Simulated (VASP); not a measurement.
VASP runs on Fe (bcc) share one base input (PBE GGA, plane waves, VASP's PBE PAW potentials (set 64)) and change the settings named in each case.

File POSCAR:
```
Fe
1
   -1.4710440000     1.4414660000     1.4702820000
    1.4710440000    -1.4414660000     1.4702820000
    1.4710440000     1.4414660000    -1.4702820000
Fe
1
Direct
  0.0000000000   0.0000000000   0.0000000000
```

File KPOINTS:
```
Automatic
0
Gamma
16 16 16
0 0 0
```

### INCAR
```
SYSTEM  =  Fe
PREC  =  Accurate; ENCUT  =  400; LREAL  =  F
LASPH  =  T
EDIFF  =  1E-6; NELM  =  100; ALGO  =  Normal
LMAXMIX  =  4
ISMEAR  =  1; SIGMA  =  0.1
GGA  =  PE
ISPIN  =  2; MAGMOM  =  2.5
ISIF  =  2
LWAVE  =  F; LCHARG  =  F; LORBIT  =  10
```

POTCAR, in this order: Fe (PBE.64 set). Program: vasp_std.

| change | E(σ→0) (eV/atom) | pressure (GPa) | moment (μB) | −TS (eV) | irreducible k-points |
|---|---|---|---|---|---|
| base run | -8.1869 | -13.25 | 2.41 | -0.0004 | 621 |
| KPOINTS 6×6×6 Monkhorst-Pack mesh | -8.1660 | -12.56 | 2.39 | 0.0014 | 45 |
| KPOINTS 11×11×11 Monkhorst-Pack mesh | -8.1872 | -13.28 | 2.40 | 0.0000 | 216 |
| KPOINTS 12×12×12 Monkhorst-Pack mesh | -8.1850 | -11.60 | 2.49 | 0.0000 | 279 |
| KPOINTS 17×17×17 Monkhorst-Pack mesh | -8.1892 | -13.37 | 2.41 | -0.0001 | 729 |

Left out are runs that ran out of time, are held back, or changed the cell or the kind of run, fixed moments of cells without a moment, rows past the twelfth, gaps on odd meshes, pressures of charged cells and columns that move by less than the noise.

The compound is Fe in the bcc structure. The cell was not relaxed at this level, it is distorted from the ideal structure. The spin order is the ferromagnetic one that the start imposed; others were not tried. The 12×12×12 run ended at a larger moment (2.49 μB) than the other meshes and may have settled in another ferromagnetic solution, so its shifts in energy and pressure can't be read as k-point error alone.
